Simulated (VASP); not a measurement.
# Mo20Se: core-level shifts

Aim: how the core levels of Mo20Se differ from atom to atom, with and without the screening of the hole.

Program: VASP 6.6.1. Level of theory: PBE, no spin polarisation; plane waves and PAW (Se, Mo_sv), in the first sound run; inputs show where later runs differ. Results are calculated unless marked as measured.

## (1) Set-up

The cell holds 21 atoms: 1 Se and 20 Mo. Its edges and angles: a = 6.320 Å, b = 6.320 Å, c = 22.870 Å, α = 90.0°, β = 90.0°, γ = 90.0°. It derives from Mo. Adsorbate: added Se, site hollow, coverage in monolayers 0.25, cell 2x2, faces one. Regions: adsorbate, 1 atom (1 Se); layer 1, 4 atoms (4 Mo); layer 2, 4 atoms (4 Mo); layer 3, 4 atoms (4 Mo); other layers, 8 atoms (8 Mo). Vacuum lies along c.

## (2) Relaxation

The free atoms are relaxed first inside the given cell, which is kept (ISIF = 0), since core levels depend on the positions.

File INCAR:

```
SYSTEM = Mo20Se
PREC = Normal
ENCUT = 330
EDIFF = 1E-05
NELM = 100
ISMEAR = 0
SIGMA = 0.1
LREAL = Auto
ALGO = Fast
GGA = PE
NBANDS = 177
LASPH = .TRUE.
LWAVE = .FALSE.
LCHARG = .FALSE.
NCORE = 8
IBRION = 2
NSW = 50
ISIF = 0
EDIFFG = -0.05
```

File POSCAR:

```
Mo20Se
1.0
    6.3200000000      0.0000000000      0.0000000000
    0.0000000000      6.3200000000      0.0000000000
    0.0000000000      0.0000000000     22.8700000000
Se Mo
1 20
Selective dynamics
Direct
    0.2511977960      0.2500000000      0.6720594670  T T T
    0.0000000000      0.0000000000      0.6042850900  T T T
    0.5000000000      0.0000000000      0.6042850900  T T T
    0.0000000000      0.5000000000      0.6042850900  T T T
    0.5000000000      0.5000000000      0.6042850900  T T T
    0.2500000000      0.2500000000      0.5351989510  T T T
    0.7500000000      0.2500000000      0.5351989510  T T T
    0.2500000000      0.7500000000      0.5351989510  T T T
    0.7500000000      0.7500000000      0.5351989510  T T T
    0.0000000000      0.0000000000      0.4661128120  F F F
    0.5000000000      0.0000000000      0.4661128120  F F F
    0.0000000000      0.5000000000      0.4661128120  F F F
    0.5000000000      0.5000000000      0.4661128120  F F F
    0.2500000000      0.2500000000      0.3970266720  F F F
    0.7500000000      0.2500000000      0.3970266720  F F F
    0.2500000000      0.7500000000      0.3970266720  F F F
    0.7500000000      0.7500000000      0.3970266720  F F F
    0.0000000000      0.0000000000      0.3279405330  F F F
    0.5000000000      0.0000000000      0.3279405330  F F F
    0.0000000000      0.5000000000      0.3279405330  F F F
    0.5000000000      0.5000000000      0.3279405330  F F F
```

File KPOINTS:

```
Automatic mesh
0
Gamma
3 3 1
0 0 0
```

The projector-augmented-wave data sets are Se and Mo_sv (PBE family, release 64).

Launch:

```
$ mpirun -np 8 vasp_std
```

The log of the run:

```text
[banner, memory and clock lines left out]
running    8 mpi-ranks, on    1 nodes
 distrk:  each k-point on    8 cores,    1 groups
 distr:  one band on    8 cores,    1 groups

 POSCAR found type information on POSCAR SeMo
 POSCAR found :  2 types and      21 ions
|                                                                             |
|           W    W    AA    RRRRR   N    N  II  N    N   GGGG   !!!           |
|           W    W   A  A   R    R  NN   N  II  NN   N  G    G  !!!           |
|           W    W  A    A  R    R  N N  N  II  N N  N  G       !!!           |
|           W WW W  AAAAAA  RRRRR   N  N N  II  N  N N  G  GGG   !            |
|           WW  WW  A    A  R   R   N   NN  II  N   NN  G    G                |
|           W    W  A    A  R    R  N    N  II  N    N   GGGG   !!!           |
|                                                                             |
|     For optimal performance we recommend to set                             |
|       NCORE = 2 up to number-of-cores-per-socket                            |
|     NCORE specifies how many cores store one orbital (NPAR=cpu/NCORE).      |
|     This setting can greatly improve the performance of VASP for DFT.       |
|     The default, NCORE=1 might be grossly inefficient on modern             |
|     multi-core architectures or massively parallel machines. Do your        |
|     Unfortunately you need to use the default for GW and RPA                |
|     calculations (for HF NCORE is supported but not extensively tested      |
|     yet).                                                                   |
|                                                                             |

 LDA part: xc-table for (Slater+PW92), standard interpolation
 POSCAR, INCAR and KPOINTS ok, starting setup
 FFT: planning ... GRIDC
 FFT: planning ... GRID_SOFT
 FFT: planning ... GRID
 WAVECAR not read
 entering main loop
       N       E                     dE             d eps       ncg     rms          rms(c)
DAV:   1     0.217206294973E+04    0.21721E+04   -0.15563E+05  2000   0.105E+03
DAV:   2    -0.125516278805E+03   -0.22976E+04   -0.22148E+04  1639   0.367E+02
DAV:   3    -0.223309157957E+03   -0.97793E+02   -0.93333E+02  1856   0.596E+01
DAV:   4    -0.227804179051E+03   -0.44950E+01   -0.43458E+01  1880   0.925E+00
DAV:   5    -0.227997319211E+03   -0.19314E+00   -0.19045E+00  1904   0.157E+00    0.541E+01
RMM:   6    -0.235115813259E+03   -0.71185E+01   -0.15297E+02  1660   0.184E+01    0.319E+01
RMM:   7    -0.266403298669E+03   -0.31287E+02   -0.63391E+01  1556   0.149E+01    0.374E+01
RMM:   8    -0.256683892006E+03    0.97194E+01   -0.48568E+01  1633   0.102E+01    0.336E+01
RMM:   9    -0.210539442010E+03    0.46144E+02   -0.15709E+01  1506   0.700E+00    0.124E+01
RMM:  10    -0.208517193944E+03    0.20222E+01   -0.46107E+00  1651   0.352E+00    0.664E+00
RMM:  11    -0.208514664477E+03    0.25295E-02   -0.14602E+00  1851   0.125E+00    0.594E+00
RMM:  12    -0.208553328478E+03   -0.38664E-01   -0.23719E-01  1806   0.705E-01    0.561E+00
RMM:  13    -0.208743702146E+03   -0.19037E+00   -0.70166E-01  1831   0.141E+00    0.557E+00
RMM:  14    -0.208454932119E+03    0.28877E+00   -0.59092E-01  1883   0.136E+00    0.391E+00
RMM:  15    -0.208242165741E+03    0.21277E+00   -0.29315E-01  1780   0.862E-01    0.228E+00
RMM:  16    -0.208190081514E+03    0.52084E-01   -0.21725E-01  1839   0.516E-01    0.116E+00
RMM:  17    -0.208191756273E+03   -0.16748E-02   -0.63843E-02  1918   0.307E-01    0.889E-01
RMM:  18    -0.208189403329E+03    0.23529E-02   -0.28452E-02  1802   0.233E-01    0.517E-01
RMM:  19    -0.208189184980E+03    0.21835E-03   -0.16270E-02  1870   0.156E-01    0.241E-01
RMM:  20    -0.208190143056E+03   -0.95808E-03   -0.83954E-03  1883   0.110E-01    0.704E-02
RMM:  21    -0.208190860260E+03   -0.71720E-03   -0.34128E-03  1880   0.617E-02    0.808E-02
RMM:  22    -0.208191137244E+03   -0.27698E-03   -0.10615E-03  1425   0.361E-02    0.748E-02
RMM:  23    -0.208191266746E+03   -0.12950E-03   -0.38575E-04  1347   0.239E-02    0.424E-02
RMM:  24    -0.208191423246E+03   -0.15650E-03   -0.17904E-04  1328   0.146E-02    0.202E-02
RMM:  25    -0.208191557321E+03   -0.13407E-03   -0.81230E-05  1219   0.103E-02    0.899E-03
RMM:  26    -0.208191646216E+03   -0.88896E-04   -0.33132E-05   962   0.523E-03    0.485E-03
RMM:  27    -0.208191686482E+03   -0.40266E-04   -0.15127E-05   789   0.381E-03    0.254E-03
RMM:  28    -0.208191707745E+03   -0.21264E-04   -0.85317E-06   554   0.263E-03    0.139E-03
RMM:  29    -0.208191717863E+03   -0.10117E-04   -0.45437E-06   458   0.220E-03    0.130E-03
RMM:  30    -0.208191729390E+03   -0.11528E-04   -0.32684E-06   459   0.214E-03    0.621E-04
RMM:  31    -0.208191738273E+03   -0.88833E-05   -0.19359E-06   514   0.212E-03
   1 F= -.20819174E+03 E0= -.20811026E+03  d E =-.208192E+03
 curvature:   0.00 expect dE= 0.000E+00 dE for cont linesearch  0.000E+00
 trial: gam= 0.00000 g(F)=  0.319E+00 g(S)=  0.000E+00 ort = 0.000E+00 (trialstep = 0.100E+01)
 search vector abs. value=  0.319E+00
 bond charge predicted
       N       E                     dE             d eps       ncg     rms          rms(c)
DAV:   1    -0.208071273081E+03    0.12046E+00   -0.10065E+02  1418   0.356E+01    0.244E+00
RMM:   2    -0.208556352450E+03   -0.48508E+00   -0.35877E+00  1430   0.558E+00    0.262E+00
RMM:   3    -0.208581302544E+03   -0.24950E-01   -0.49613E-01  1612   0.176E+00    0.253E+00
RMM:   4    -0.208455664617E+03    0.12564E+00   -0.17303E-01  1660   0.870E-01    0.988E-01
RMM:   5    -0.208436106624E+03    0.19558E-01   -0.63812E-02  1603   0.511E-01    0.505E-01
RMM:   6    -0.208438051363E+03   -0.19447E-02   -0.18996E-02  1763   0.263E-01    0.289E-01
RMM:   7    -0.208438696684E+03   -0.64532E-03   -0.73342E-03  1716   0.154E-01    0.180E-01
RMM:   8    -0.208439392712E+03   -0.69603E-03   -0.39103E-03  1789   0.999E-02    0.220E-01
RMM:   9    -0.208438694077E+03    0.69864E-03   -0.14409E-03  1598   0.655E-02    0.677E-02
RMM:  10    -0.208438711380E+03   -0.17304E-04   -0.68982E-04  1697   0.351E-02    0.527E-02
RMM:  11    -0.208438683769E+03    0.27611E-04   -0.21828E-04  1353   0.212E-02    0.184E-02
RMM:  12    -0.208438696676E+03   -0.12907E-04   -0.97192E-05  1136   0.109E-02    0.113E-02
RMM:  13    -0.208438704669E+03   -0.79931E-05   -0.34287E-05   977   0.724E-03
   2 F= -.20843870E+03 E0= -.20836827E+03  d E =-.246966E+00
[... from here on, the cycles between the ionic steps are left out ...]
   3 F= -.20850954E+03 E0= -.20844625E+03  d E =-.317799E+00
   4 F= -.20851138E+03 E0= -.20844709E+03  d E =-.319643E+00
   5 F= -.20854054E+03 E0= -.20847774E+03  d E =-.291540E-01
   6 F= -.20855582E+03 E0= -.20849442E+03  d E =-.444377E-01
   7 F= -.20857067E+03 E0= -.20850932E+03  d E =-.148517E-01
   8 F= -.20857438E+03 E0= -.20851307E+03  d E =-.185597E-01
   9 F= -.20857447E+03 E0= -.20851318E+03  d E =-.186491E-01
  10 F= -.20857963E+03 E0= -.20851895E+03  d E =-.516211E-02
  11 F= -.20858188E+03 E0= -.20852166E+03  d E =-.741608E-02
  12 F= -.20858780E+03 E0= -.20852704E+03  d E =-.591597E-02
  13 F= -.20860122E+03 E0= -.20853766E+03  d E =-.193401E-01
  14 F= -.20857945E+03 E0= -.20851183E+03  d E =0.243456E-02
  15 F= -.20860309E+03 E0= -.20853841E+03  d E =-.212105E-01
  16 F= -.20860618E+03 E0= -.20854085E+03  d E =-.308090E-02
  17 F= -.20861466E+03 E0= -.20854780E+03  d E =-.115677E-01
  18 F= -.20862448E+03 E0= -.20855677E+03  d E =-.213884E-01
  19 F= -.20863536E+03 E0= -.20856759E+03  d E =-.108811E-01
  20 F= -.20864413E+03 E0= -.20857525E+03  d E =-.196433E-01
  21 F= -.20864483E+03 E0= -.20857140E+03  d E =-.203479E-01
  22 F= -.20864668E+03 E0= -.20857528E+03  d E =-.221943E-01
  23 F= -.20864887E+03 E0= -.20857761E+03  d E =-.218762E-02
  24 F= -.20864938E+03 E0= -.20857823E+03  d E =-.270181E-02
  25 F= -.20865010E+03 E0= -.20857903E+03  d E =-.721118E-03
  26 F= -.20865108E+03 E0= -.20858019E+03  d E =-.170204E-02
 curvature:  -1.85 expect dE=-0.583E-03 dE for cont linesearch -0.403E-05
 trial: gam= 0.27640 g(F)=  0.315E-03 g(S)=  0.000E+00 ort = 0.528E-04 (trialstep = 0.124E+01)
 search vector abs. value=  0.442E-03
 bond charge predicted
       N       E                     dE             d eps       ncg     rms          rms(c)
DAV:   1    -0.208650856197E+03    0.22990E-03   -0.17402E-01  1454   0.141E+00    0.739E-02
RMM:   2    -0.208651435190E+03   -0.57899E-03   -0.55769E-03  1395   0.214E-01    0.696E-02
RMM:   3    -0.208651545710E+03   -0.11052E-03   -0.73862E-04  1569   0.652E-02    0.812E-02
RMM:   4    -0.208651405410E+03    0.14030E-03   -0.21420E-04  1539   0.298E-02    0.346E-02
RMM:   5    -0.208651391161E+03    0.14248E-04   -0.73689E-05  1255   0.166E-02    0.193E-02
RMM:   6    -0.208651408400E+03   -0.17239E-04   -0.34695E-05  1054   0.104E-02    0.221E-02
RMM:   7    -0.208651407693E+03    0.70763E-06   -0.14542E-05   880   0.729E-03
  27 F= -.20865141E+03 E0= -.20858065E+03  d E =-.326341E-03
 trial-energy change:   -0.000326  1 .order   -0.000306   -0.000408   -0.000204
 step:   2.4834(harm=  2.4834)  dis= 0.00706  next Energy=  -208.651490 (dE=-0.409E-03)
 reached required accuracy - stopping structural energy minimisation
```

Run time: 5 min. Hardware: 8 MPI ranks of Intel Xeon Platinum 8559C (Emerald Rapids), shared host; peak memory 1.2 GiB.

Lines that name or quote the potential files are left out of all logs, and their timing lines are given in words.

From OUTCAR (step 2):

```text
ion  position               nearest neighbor table
   1  0.251  0.250  0.672-   3 2.72   5 2.72   4 2.72   2 2.72   6 3.13
   2  0.000  0.000  0.604-   1 2.72   6 2.74   7 2.74   8 2.74   9 2.74  10 3.16   4 3.16   3 3.16
                             4 3.16   3 3.16
   3  0.500  0.000  0.604-   1 2.72   6 2.74   7 2.74   8 2.74   9 2.74  11 3.16   5 3.16   2 3.16
                             5 3.16   2 3.16
   4  0.000  0.500  0.604-   1 2.72   6 2.74   7 2.74   8 2.74   9 2.74  12 3.16   5 3.16   2 3.16
                             2 3.16   5 3.16
   5  0.500  0.500  0.604-   1 2.72   6 2.74   7 2.74   8 2.74   9 2.74  13 3.16   4 3.16   3 3.16
                             3 3.16   4 3.16
   6  0.250  0.250  0.535-   2 2.74   3 2.74   4 2.74   5 2.74  10 2.74  11 2.74  12 2.74  13 2.74
                             1 3.13   7 3.16   8 3.16   8 3.16   7 3.16  14 3.16
   7  0.750  0.250  0.535-   2 2.74   3 2.74   4 2.74   5 2.74  10 2.74  11 2.74  12 2.74  13 2.74
                             6 3.16   9 3.16   9 3.16   6 3.16  15 3.16
   8  0.250  0.750  0.535-   2 2.74   3 2.74   4 2.74   5 2.74  10 2.74  11 2.74  12 2.74  13 2.74
                             6 3.16   9 3.16   6 3.16   9 3.16  16 3.16
   9  0.750  0.750  0.535-   2 2.74   3 2.74   4 2.74   5 2.74  10 2.74  11 2.74  12 2.74  13 2.74
                             7 3.16   8 3.16   7 3.16   8 3.16  17 3.16
  10  0.000  0.000  0.466-   6 2.74   7 2.74   8 2.74   9 2.74  14 2.74  15 2.74  16 2.74  17 2.74
                             2 3.16  11 3.16  12 3.16  12 3.16  11 3.16  18 3.16
  11  0.500  0.000  0.466-   6 2.74   7 2.74   8 2.74   9 2.74  14 2.74  15 2.74  16 2.74  17 2.74
                             3 3.16  10 3.16  13 3.16  13 3.16  10 3.16  19 3.16
  12  0.000  0.500  0.466-   6 2.74   7 2.74   8 2.74   9 2.74  14 2.74  15 2.74  16 2.74  17 2.74
                             4 3.16  10 3.16  13 3.16  10 3.16  13 3.16  20 3.16
  13  0.500  0.500  0.466-   6 2.74   7 2.74   8 2.74   9 2.74  14 2.74  15 2.74  16 2.74  17 2.74
                             5 3.16  11 3.16  12 3.16  11 3.16  12 3.16  21 3.16
  14  0.250  0.250  0.397-  18 2.74  19 2.74  20 2.74  21 2.74  10 2.74  11 2.74  12 2.74  13 2.74
                            15 3.16  16 3.16  16 3.16  15 3.16   6 3.16
  15  0.750  0.250  0.397-  18 2.74  19 2.74  20 2.74  21 2.74  10 2.74  11 2.74  12 2.74  13 2.74
                            14 3.16  17 3.16  17 3.16  14 3.16   7 3.16
  16  0.250  0.750  0.397-  18 2.74  19 2.74  20 2.74  21 2.74  10 2.74  11 2.74  12 2.74  13 2.74
                            14 3.16  17 3.16  14 3.16  17 3.16   8 3.16
  17  0.750  0.750  0.397-  18 2.74  19 2.74  20 2.74  21 2.74  10 2.74  11 2.74  12 2.74  13 2.74
                            15 3.16  16 3.16  15 3.16  16 3.16   9 3.16
  18  0.000  0.000  0.328-  14 2.74  15 2.74  16 2.74  17 2.74  19 3.16  20 3.16  20 3.16  19 3.16
                            10 3.16
  19  0.500  0.000  0.328-  14 2.74  15 2.74  16 2.74  17 2.74  18 3.16  21 3.16  21 3.16  18 3.16
                            11 3.16
  20  0.000  0.500  0.328-  14 2.74  15 2.74  16 2.74  17 2.74  18 3.16  21 3.16  18 3.16  21 3.16
                            12 3.16
  21  0.500  0.500  0.328-  14 2.74  15 2.74  16 2.74  17 2.74  19 3.16  20 3.16  19 3.16  20 3.16
                            13 3.16

  LATTYP: Found a simple tetragonal cell.
 ALAT       =     6.3200000000
 C/A-ratio  =     3.6186708861

 Subroutine GETGRP returns: Found  2 space group operations
 (whereof  1 operations were pure point group operations)

The static configuration has the point symmetry C_1 .
 The point group associated with its full space group is C_1h.

 Found      4 irreducible k-points:

   k-points           NKPTS =      4   k-points in BZ     NKDIM =      4   number of bands    NBANDS=    177

   dimension x,y,z NGX =    28 NGY =   28 NGZ =  108
   dimension x,y,z NGXF=    56 NGYF=   56 NGZF=  216

   ENCUT  =  330.0 eV  24.25 Ry    4.92 a.u.   9.36  9.36 33.88*2*pi/ulx,y,z

   NELECT =     286.0000    total number of electrons

 k-points in reciprocal lattice and weights: Automatic mesh
   0.00000000  0.00000000  0.00000000       0.111
   0.33333333  0.00000000  0.00000000       0.222
   0.00000000  0.33333333  0.00000000       0.222
   0.33333333  0.33333333  0.00000000       0.444

 average (electrostatic) potential at core
       1 -57.3336       2 -79.6330       3 -79.6351       4 -79.6330       5 -79.6351
       6 -79.8173       7 -79.7632       8 -79.7633       9 -79.6318      10 -79.9305
      11 -79.9311      12 -79.9305      13 -79.9311      14 -79.7691      15 -79.7395
      16 -79.7395      17 -79.7411      18 -79.6193      19 -79.6221      20 -79.6193
      21 -79.6221

 E-fermi :   1.9737

 k-point     1 :       0.0000    0.0000    0.0000
  band No.  band energies     occupation
    ...
    141       1.8196      1.97065
    142       1.8196      1.97063
    143       1.8621      1.88556
    144       1.9767      0.96592
    145       1.9769      0.96391
    146       2.0972      0.08066
    147       2.5243      0.00000
    148       2.5380      0.00000
    149       2.5381      0.00000
    150       2.8292      0.00000
    ...

 k-point     2 :       0.3333    0.0000    0.0000
  band No.  band energies     occupation
    ...
    138       1.3243      2.00000
    139       1.4908      2.00000
    140       1.7345      1.99928
    141       1.8714      1.85213
    142       2.0124      0.58439
    143       2.0928      0.09205
    144       2.1054      0.06242
    145       2.1435      0.01631
    146       2.3062      0.00000
    147       2.3370      0.00000
    ...

 k-point     3 :       0.0000    0.3333    0.0000
  band No.  band energies     occupation
    ...
    138       1.3244      2.00000
    139       1.4909      2.00000
    140       1.7344      1.99929
    141       1.8714      1.85204
    142       2.0123      0.58489
    143       2.0929      0.09175
    144       2.1055      0.06236
    145       2.1436      0.01626
    146       2.3062      0.00000
    147       2.3370      0.00000
    ...

  energy-cutoff  :      330.00
  volume of cell :      913.48
      direct lattice vectors                 reciprocal lattice vectors
     6.320000000  0.000000000  0.000000000     0.158227848  0.000000000  0.000000000
     0.000000000  6.320000000  0.000000000     0.000000000  0.158227848  0.000000000
     0.000000000  0.000000000 22.870000000     0.000000000  0.000000000  0.043725404

 POSITION                                       TOTAL-FORCE (eV/Angst)
 -----------------------------------------------------------------------------------
      1.58193      1.58000     14.97032         0.001365     -0.000000      0.025706
      6.23186      6.23751     13.73663         0.004630      0.014691     -0.006295
      3.24536      6.22892     13.73832        -0.005575     -0.004531     -0.002962
      6.23186      3.24249     13.73663         0.004630     -0.014691     -0.006295
      3.24536      3.25108     13.73832        -0.005575      0.004531     -0.002962
      1.57993      1.58000     12.26785         0.001167     -0.000000      0.020169
      4.74018      1.58000     12.26581         0.001054     -0.000000      0.002631
      1.57917      4.74000     12.26580        -0.000537     -0.000000      0.002396
      4.74046      4.74000     12.20842         0.001513     -0.000000     -0.010254
      0.00000      0.00000     10.66000         0.000765      0.005835     -0.132400
      3.16000      0.00000     10.66000        -0.003823     -0.001280     -0.121014
      0.00000      3.16000     10.66000         0.000765     -0.005835     -0.132400
      3.16000      3.16000     10.66000        -0.003823      0.001280     -0.121014
      1.58000      1.58000      9.08000         0.004611     -0.000000     -0.716197
      4.74000      1.58000      9.08000         0.002818     -0.000000     -1.025177
      1.58000      4.74000      9.08000         0.002026     -0.000000     -1.025180
      4.74000      4.74000      9.08000         0.003650     -0.000000     -1.433186
      0.00000      0.00000      7.50000        -0.089749     -0.087931      1.173781
      3.16000      0.00000      7.50000         0.084919     -0.086622      1.168434
      0.00000      3.16000      7.50000        -0.089749      0.087931      1.173781
      3.16000      3.16000      7.50000         0.084919      0.086622      1.168434
 -----------------------------------------------------------------------------------
    total drift:                               -0.005083      0.000000      0.012791

  FREE ENERGIE OF THE ION-ELECTRON SYSTEM (eV)
  ---------------------------------------------------
  free  energy   TOTEN  =      -208.6514076925 eV

  energy  without entropy=     -208.5098870763  energy(sigma->0) =     -208.58064738

 reached required accuracy - stopping structural energy minimisation

[... 1 further part left out ...]
```

The run keeps the 2 symmetry operations of its start, so it cannot find a distortion of lower symmetry.

(Part 1 of 3 ends here.)

[Lines on the potential files, build, host, timing and source positions are cut from VASP's logs without a mark.]

[Logs are printed without paths, hosts, clocks, repeated set-up lines and the standing remarks that a program may print on its own settings, such as how far it seeks lower states.]

[Hosts, paths, dates, database ids (printed as entryN), source tags and the programs' standing remarks are cut or masked in the printed files.]
